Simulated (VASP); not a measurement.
Method: revPBE GGA, VASP's PBE PAW potentials (set 64) (plane waves; VASP).

VASP input:

**POSCAR**
```
Yb
1
    0.0000000000     2.7400000000     2.7400000000
    2.7400000000     0.0000000000     2.7400000000
    2.7400000000     2.7400000000     0.0000000000
Yb
1
Direct
  0.0000000000   0.0000000000   0.0000000000
```

### KPOINTS
```
Automatic mesh
0
Gamma
10 10 10
0 0 0
```

### INCAR
```
SYSTEM = Yb
PREC = Accurate
ENCUT = 520
EDIFF = 1E-6
NELM = 100
ALGO = Normal
LREAL = .FALSE.
LASPH = .TRUE.
ISMEAR = 1
SIGMA = 0.1
GGA = RE
LMAXMIX = 6
LWAVE = .FALSE.
LCHARG = .FALSE.
IBRION = 2
ISIF = 3
NSW = 60
EDIFFG = -0.01
```

POTCAR, in this order: Yb_2 (PBE.64 set). Program: vasp_std.

The resulting files:

### OSZICAR
```
       N       E                     dE             d eps       ncg     rms          rms(c)
DAV:   1     0.303551105794E+01    0.30355E+01   -0.44251E+03   792   0.856E+02
DAV:   2    -0.120235428182E+01   -0.42379E+01   -0.42359E+01   904   0.504E+01
DAV:   3    -0.123591569057E+01   -0.33561E-01   -0.33447E-01  1040   0.518E+00
DAV:   4    -0.123603526389E+01   -0.11957E-03   -0.11957E-03  1016   0.248E-01
DAV:   5    -0.123603554553E+01   -0.28164E-06   -0.28183E-06  1072   0.905E-03    0.765E+00
DAV:   6    -0.124649135935E+01   -0.10456E-01   -0.17548E-03   928   0.394E-01    0.458E+00
DAV:   7    -0.125283892304E+01   -0.63476E-02   -0.38387E-03   920   0.629E-01    0.585E-02
DAV:   8    -0.125289533617E+01   -0.56413E-04   -0.77912E-05   880   0.929E-02    0.183E-02
DAV:   9    -0.125290156081E+01   -0.62246E-05   -0.81611E-06  1008   0.312E-02    0.330E-03
DAV:  10    -0.125290062546E+01    0.93536E-06   -0.20737E-06   824   0.116E-02
   1 F= -.12529006E+01 E0= -.12526637E+01  d E =-.125290E+01
       N       E                     dE             d eps       ncg     rms          rms(c)
DAV:   1    -0.126092790718E+01   -0.80263E-02   -0.12597E-01   752   0.300E+00    0.358E-01
DAV:   2    -0.125635117288E+01    0.45767E-02   -0.37732E-03   760   0.558E-01    0.208E-01
DAV:   3    -0.125416353200E+01    0.21876E-02   -0.52834E-03   848   0.590E-01    0.791E-02
DAV:   4    -0.125416409992E+01   -0.56792E-06   -0.46434E-05   792   0.756E-02    0.747E-02
DAV:   5    -0.125413953937E+01    0.24561E-04   -0.34294E-05   920   0.424E-02    0.937E-03
DAV:   6    -0.125413970342E+01   -0.16405E-06   -0.14350E-06   784   0.101E-02
   2 F= -.12541397E+01 E0= -.12538414E+01  d E =-.123908E-02
       N       E                     dE             d eps       ncg     rms          rms(c)
DAV:   1    -0.126204401513E+01   -0.79045E-02   -0.13924E-01   752   0.315E+00    0.376E-01
DAV:   2    -0.125699093335E+01    0.50531E-02   -0.41694E-03   760   0.586E-01    0.219E-01
DAV:   3    -0.125456484597E+01    0.24261E-02   -0.58202E-03   856   0.618E-01    0.817E-02
DAV:   4    -0.125456866949E+01   -0.38235E-05   -0.52102E-05   768   0.796E-02    0.810E-02
DAV:   5    -0.125453300972E+01    0.35660E-04   -0.18856E-05   824   0.450E-02    0.454E-02
DAV:   6    -0.125451632995E+01    0.16680E-04   -0.52258E-05   832   0.591E-02    0.343E-02
DAV:   7    -0.125452620586E+01   -0.98759E-05   -0.35102E-06   880   0.208E-02    0.244E-02
DAV:   8    -0.125453535751E+01   -0.91517E-05   -0.40978E-06   816   0.229E-02    0.141E-02
DAV:   9    -0.125453992987E+01   -0.45724E-05   -0.61209E-06   848   0.272E-02    0.125E-03
DAV:  10    -0.125453999107E+01   -0.61203E-07   -0.13872E-07   376   0.422E-03
   3 F= -.12545400E+01 E0= -.12541729E+01  d E =-.163937E-02
```

**OUTCAR**
```
------------------------ aborting loop because EDIFF is reached ----------------------------------------
  FORCE on cell =-STRESS in cart. coord.  units (eV):
  Direction    XX          YY          ZZ          XY          YZ          ZX
  --------------------------------------------------------------------------------------
  Total       -0.0028876     -0.0028876     -0.0028876     -0.0000000     -0.0000000     -0.0000000
  in kB       -0.1088915     -0.1088915     -0.1088915     -0.0000000     -0.0000000     -0.0000000
  external PRESSURE =      -0.1088915 kB  Pullay stress =       0.0000000 kB
  volume of cell :       42.49
      direct lattice vectors                 reciprocal lattice vectors
    -0.000000000  2.769551906  2.769551906    -0.180534620  0.180534620  0.180534620
     2.769551906 -0.000000000  2.769551906     0.180534620 -0.180534620  0.180534620
     2.769551906  2.769551906 -0.000000000     0.180534620  0.180534620 -0.180534620
 POSITION                                       TOTAL-FORCE (eV/Angst)
 -----------------------------------------------------------------------------------
     -0.00000      0.00000      0.00000         0.000000     -0.000000     -0.000000
 -----------------------------------------------------------------------------------
    total drift:                               -0.000000     -0.000000     -0.000000
  FREE ENERGIE OF THE ION-ELECTRON SYSTEM (eV)
  ---------------------------------------------------
  free  energy   TOTEN  =        -1.2545399911 eV

  energy  without entropy=       -1.2534386970  energy(sigma->0) =       -1.25417289

 reached required accuracy - stopping structural energy minimisation
```
(Selected blocks of OUTCAR.)

CONTCAR:
```
Yb
   1.00000000000000
    -0.0000000000000000    2.7695519064277105    2.7695519064277105
     2.7695519064277105   -0.0000000000000000    2.7695519064277105
     2.7695519064277105    2.7695519064277105   -0.0000000000000000
  Yb
     1
Direct
     0.0000000000000000    0.0000000000000000    0.0000000000000000
```

**OUTCAR**
```
 val. band max:        1.3468134062   @ k =  -0.4000   0.2000   0.1000

 cond. band min:       1.3762671883   @ k =   0.5000   0.0000   0.0000


 Fermi energy:         1.3499181390

 k-point     1 :       0.0000    0.0000    0.0000
  band No.  band energies     occupation
      1     -21.9497      2.00000
      2     -21.9497      2.00000
      3     -21.9497      2.00000
      4      -3.4180      2.00000
      5       4.3519      0.00000
      6       4.3519      0.00000
      7       4.3519      0.00000
      8       6.2365      0.00000

 k-point     2 :       0.1000    0.0000    0.0000
  band No.  band energies     occupation
      1     -21.9700      2.00000
      2     -21.9525      2.00000
      3     -21.9525      2.00000
      4      -3.2196      2.00000
      5       4.0296      0.00000
      6       4.4428      0.00000
      7       4.4428      0.00000
      8       6.1036      0.00000

 k-point     3 :       0.2000    0.0000    0.0000
  band No.  band energies     occupation
      1     -22.0225      2.00000
      2     -21.9597      2.00000
      3     -21.9597      2.00000
      4      -2.6500      2.00000
      5       3.3292     -0.00000
      6       4.5650      0.00000
      7       4.5650      0.00000
      8       6.0062      0.00000

 k-point     4 :       0.3000    0.0000    0.0000
  band No.  band energies     occupation
      1     -22.0865      2.00000
      2     -21.9687      2.00000
      3     -21.9687      2.00000
      4      -1.7918      2.00000
      5       2.5598     -0.00000
      6       4.4347      0.00000
      7       4.4347      0.00000
      8       6.4252      0.00000

 k-point     5 :       0.4000    0.0000    0.0000
  band No.  band energies     occupation
      1     -22.1374      2.00000
      2     -21.9759      2.00000
      3     -21.9759      2.00000
      4      -0.8224      2.00000
      5       1.8224     -0.00000
      6       4.2217      0.00000
      7       4.2217      0.00000
...
```

The 4f electrons are frozen in the core of the lanthanide potential, so the 4f levels are missing from the bands. The 4f shell of divalent Yb is full and carries no moment. The band edges are those on the 10×10×10 mesh, and their small separation doesn't show a gap: Yb is treated as a metal here. Energy and stress use the plane-wave basis of the starting cell.

The crystal is elemental Yb in the fcc structure. This run relaxes it. Symmetry was kept, so distortions that lower it aren't found.
